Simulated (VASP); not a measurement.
# GeAu2 (P-3m1) in VASP: reference runs

Reference runs on GeAu2: the cell as given.

Everything below comes from runs of VASP 6.6.1. Logs are shortened: lines on timing, memory, paths and dates and some standing lists are left out, and cuts for length are marked.

## (1) Starting point

Symmetry: P-3m1, No. 164, trigonal system. Conventional cell: a = 3.173 Å, b = 3.173 Å, c = 5.802 Å, α = 90.00°, β = 90.00°, γ = 120.00°. Ge (site symmetry -3m) has 6 Au at 2.34 Å as nearest neighbours. Au (site symmetry 3m) has 3 Ge at 2.34 Å as nearest neighbours.

The cell was built by a generator and needn't be a form met in nature.

## (2) Single point, PBE

The input, INCAR:

```
SYSTEM = GeAu2
ALGO = Normal
EDIFF = 1E-7
ENCUT = 520
GGA = PE
ISIF = 2
ISMEAR = -1
LASPH = .True.
LCHARG = .False.
LREAL = .False.
LWAVE = .False.
NBANDS = 25
NELM = 80
PREC = Accurate
SIGMA = 0.05
```

The input, KPOINTS:

```
k-points
0
Gamma
  10 10 5
  0 0 0
```

The input, POSCAR:

```
GeAu2
1.0
    3.1734252800      0.0000000000      0.0000000000
   -1.5867126400      2.7482669100      0.0000000000
    0.0000000000      0.0000000000      5.8020201400
Ge Au
1 2
Direct
    0.0000000000      0.0000000000      0.0000000000
    0.3333333300      0.6666666700      0.2500000000
    0.6666666700      0.3333333300      0.7500000000
```

Potentials or basis: VASP PAW PBE potentials, release 64 (Ge_d, Au).

Started as:

```
$ cat potpaw_PBE.64/Ge_d/POTCAR potpaw_PBE.64/Au/POTCAR > POTCAR
$ mpirun -np 1 vasp_std > vasp.out
```

OUTCAR:

```text
SYSTEM = GeAu2
   EDIFF = 1E-7
   ENCUT = 520
   GGA = PE
   ISIF = 2
   ISMEAR = -1
   LASPH = .True.
   LREAL = .False.
   NELM = 80
   PREC = Accurate

 ion  position               nearest neighbor table
   1  0.000  0.000  0.000-   2 2.34   3 2.34   3 2.34   2 2.34   3 2.34   2 2.34
   2  0.333  0.667  0.250-   1 2.34   1 2.34   1 2.34   3 3.43   3 3.43   3 3.43   3 3.43   3 3.43
                             3 3.43
   3  0.667  0.333  0.750-   1 2.34   1 2.34   1 2.34   2 3.43   2 3.43   2 3.43   2 3.43   2 3.43
                             2 3.43

  LATTYP: Found a hexagonal cell.
 ALAT       =     3.1734252800
 C/A-ratio  =     1.8283147161

  Lattice vectors:

 A1 = (   3.1734252800,   0.0000000000,   0.0000000000)
 A2 = (  -1.5867126400,   2.7482669100,   0.0000000000)
 A3 = (   0.0000000000,   0.0000000000,   5.8020201400)

Analysis of symmetry for initial positions (statically):
=====================================================================
 Subroutine PRICEL returns:
 Original cell was already a primitive cell.

 Routine SETGRP: Setting up the symmetry group for a
 hexagonal supercell.

 Subroutine GETGRP returns: Found 12 space group operations
 (whereof 12 operations were pure point group operations)
 out of a pool of 24 trial point group operations.

The static configuration has the point symmetry D_3d.

Analysis of symmetry for dynamics (positions and initial velocities):
=====================================================================
 Subroutine PRICEL returns:
 Original cell was already a primitive cell.

 Routine SETGRP: Setting up the symmetry group for a
 hexagonal supercell.

 Subroutine GETGRP returns: Found 12 space group operations
 (whereof 12 operations were pure point group operations)
 out of a pool of 24 trial point group operations.

The dynamic configuration has the point symmetry D_3d.

 Subroutine INISYM returns: Found 12 space group operations
 (whereof 12 operations are pure point group operations),
 and found     1 'primitive' translations

----------------------------------------------------------------------------------------

                                     Primitive cell

  volume of cell :      50.6019

  direct lattice vectors                    reciprocal lattice vectors
[... 85 lines left out ...]
   LSORBIT =      F    spin-orbit coupling
   LASPH  =      T    aspherical Exc in radial PAW
   ENCUT  =  520.0 eV  38.22 Ry    6.18 a.u.   5.90  5.90 10.79*2*pi/ulx,y,z
   NELM   =     80;   NELMIN=  2; NELMDL= -5     # of ELM steps
   EDIFF  = 0.1E-06   stopping-criterion for ELM
   LREAL  =      F    real-space projection
   EDIFFG = 0.1E-05   stopping-criterion for IOM
   NSW    =      0    number of steps for IOM
   IBRION =     -1    ionic relax: 0-MD 1-quasi-New 2-CG
   NFREE  =      0    steps in history (QN), initial steepest desc. (CG)
   ISIF   =      2    stress and relaxation
   ISYM   =      2    0-nonsym 1-usesym 2-fastsym
   POTIM  = 0.5000    time-step for ionic-motion
   TEBEG  =    0.0;   TEEND  =   0.0 temperature during run
   PSTRESS=    0.0 pullay stress
   NELECT =      36.0000    total number of electrons
   NUPDOWN=      -1.0000    fix difference up-down
   EMIN   =  10.00;   EMAX   =-10.00  energy-range for DOS
   EFERMI =   0.00;   METHOD = LEGACY
   ISMEAR =    -1;   SIGMA  =   0.05  broadening in eV -4-tet -1-fermi 0-gaus
   EFERMI_NEDOS =   21; number of points for ismear=-14 and -15
   IALGO  =     38    algorithm
   IMIX   =      4    mixing-type and parameters
     AMIX     =   0.40;   BMIX     =  1.00
     AMIX_MAG =   1.60;   BMIX_MAG =  1.00
  volume/ion in A,a.u.               =      16.87       113.83
  Fermi-wavevector in a.u.,A,eV,Ry     =   1.461460  2.761758 29.060202  2.135865
  Thomas-Fermi vector in A             =   2.577789
   LORBIT       =      0    0 simple, 1 ext, 2 COOP (PROOUT), +10 PAW based schemes
   GGA     = PE    functional components
   LHFCALC =     F    Hartree Fock is set to
   AEXX    =    0.0000 exact exchange contribution
   IVDW    =     0    specifies the selected vdW correction
   LEPSILON=     F    determine dielectric tensor
   LRPA    =     F    only Hartree local field effects (RPA)
 non-spin polarized calculation
  energy-cutoff  :      520.00
  volume of cell :       50.60
 maximum number of plane-waves:      1375
   NGX = 11   NGY = 11   NGZ = 21

 number of electron      36.0000017 magnetization

 Free energy of the ion-electron system (eV)
  ---------------------------------------------------
  ext. energy  EPLUGINS =         0.00000000
  ---------------------------------------------------
  free energy    TOTEN  =        -8.18229701 eV

  energy without entropy =       -8.16914507  energy(sigma->0) =       -8.17572104

 E-fermi :   9.7665     XC(G=0): -12.2504

 val. band max:        9.7519522807   @ k =   0.0000   0.3000   0.4000
 cond. band min:       9.7699531521   @ k =   0.2000   0.2000   0.2000
 fundamental gap:      0.0180008714
 Fermi energy:         9.7665298206

 k-point     1 :       0.0000    0.0000    0.0000
  band No.  band energies     occupation
      1     -15.9390      2.00000
      2     -15.9390      2.00000
      3     -15.8540      2.00000
      4     -15.8540      2.00000
      5     -15.8513      2.00000
      6      -4.4301      2.00000
[... 661 lines left out ...]
     24      18.9394      0.00000
     25      20.9508      0.00000

 [... further k-points ...]

------------------------ aborting loop because EDIFF is reached ----------------------------------------

  FORCE on cell =-STRESS in cart. coord.  units (eV):
  Direction    XX          YY          ZZ          XY          YZ          ZX
  --------------------------------------------------------------------------------------
  -------------------------------------------------------------------------------------
  Total       14.3167580     14.3167580     14.1168788      0.0000000     -0.0000000      0.0000000
  in kB      453.3032678    453.3032679    446.9746078      0.0000000     -0.0000000      0.0000000
  external PRESSURE =     451.1937145 kB  Pullay stress =       0.0000000 kB

 VOLUME and BASIS-vectors are now :
 -----------------------------------------------------------------------------
  energy-cutoff  :      520.00
  volume of cell :       50.60
      direct lattice vectors                 reciprocal lattice vectors
     3.173425280  0.000000000  0.000000000     0.315116920  0.181932839  0.000000000
    -1.586712640  2.748266910  0.000000000     0.000000000  0.363865677  0.000000000
     0.000000000  0.000000000  5.802020140     0.000000000  0.000000000  0.172353762

 POSITION                                       TOTAL-FORCE (eV/Angst)
 -----------------------------------------------------------------------------------
      0.00000      0.00000      0.00000         0.000000      0.000000     -0.000000
     -0.00000      1.83218      1.45051         0.000000      0.000000      5.757964
      1.58671      0.91609      4.35152        -0.000000     -0.000000     -5.757964
 -----------------------------------------------------------------------------------
    total drift:                                0.000000      0.000000     -0.000000

  FREE ENERGIE OF THE ION-ELECTRON SYSTEM (eV)
  ---------------------------------------------------
  free  energy   TOTEN  =        -8.1822970052 eV

  energy  without entropy=       -8.1691450736  energy(sigma->0) =       -8.17572104
```

OSZICAR:

```text
N       E                     dE             d eps       ncg     rms          rms(c)
DAV:   1     0.277758992479E+03    0.27776E+03   -0.18239E+04  3651   0.317E+03
DAV:   2     0.189034419492E+02   -0.25886E+03   -0.24534E+03  2974   0.628E+02
DAV:   3    -0.890605212923E+01   -0.27809E+02   -0.27473E+02  3384   0.126E+02
DAV:   4    -0.962392382985E+01   -0.71787E+00   -0.71716E+00  3187   0.201E+01
DAV:   5    -0.963790554105E+01   -0.13982E-01   -0.13980E-01  3507   0.306E+00    0.166E+01
DAV:   6    -0.826334371519E+01    0.13746E+01   -0.41899E+00  3789   0.197E+01    0.934E+00
DAV:   7    -0.820383200544E+01    0.59512E-01   -0.24830E-01  3628   0.522E+00    0.495E+00
DAV:   8    -0.818345405828E+01    0.20378E-01   -0.30298E-02  3928   0.238E+00    0.287E-01
DAV:   9    -0.818229463262E+01    0.11594E-02   -0.51998E-03  3916   0.139E+00    0.129E-01
DAV:  10    -0.818229091218E+01    0.37204E-05   -0.47938E-04  3459   0.188E-01    0.374E-02
DAV:  11    -0.818229560466E+01   -0.46925E-05   -0.21944E-05  3448   0.423E-02    0.141E-02
DAV:  12    -0.818229727546E+01   -0.16708E-05   -0.33952E-06  3950   0.299E-02    0.427E-03
DAV:  13    -0.818229683503E+01    0.44043E-06   -0.40181E-07  2967   0.438E-03    0.170E-03
DAV:  14    -0.818229702237E+01   -0.18734E-06   -0.49043E-08  1596   0.250E-03    0.669E-04
DAV:  15    -0.818229700522E+01    0.17151E-07   -0.84886E-09  1556   0.764E-04
   1 F= -.81822970E+01 E0= -.81757210E+01  d E =-.131519E-01
```

stdout:

```text
POSCAR found type information on POSCAR GeAu
 POSCAR found :  2 types and       3 ions
 scaLAPACK will be used
 LDA part: xc-table for (Slater+PW92), standard interpolation
 POSCAR, INCAR and KPOINTS ok, starting setup
 FFT: planning ... GRIDC
 FFT: planning ... GRID_SOFT
 FFT: planning ... GRID
 WAVECAR not read
 entering main loop
```

It took 54 s on 1 thread of Intel Xeon Platinum 8259CL at 2.50GHz (Skylake/Cascade Lake), shared host; peak memory 0.21 GiB.

Results:

```yaml
Free_energy: -8.1823 eV
Pressure: 45.1 GPa
Largest_force: 5.758 eV/Å
Band_gap_on_the_k_mesh: none (metal or under the smearing width)
```

Forces on the atoms (eV/Å):
```
Ge   0.000  0.000  0.000
Au   0.000  0.000  5.758
Au   0.000  0.000 -5.758
```

Caveat: the pressure on the cell as given is tens of GPa; forces of over 1 eV/Å show positions far from the minimum, so gaps and moduli don't describe the material at rest.
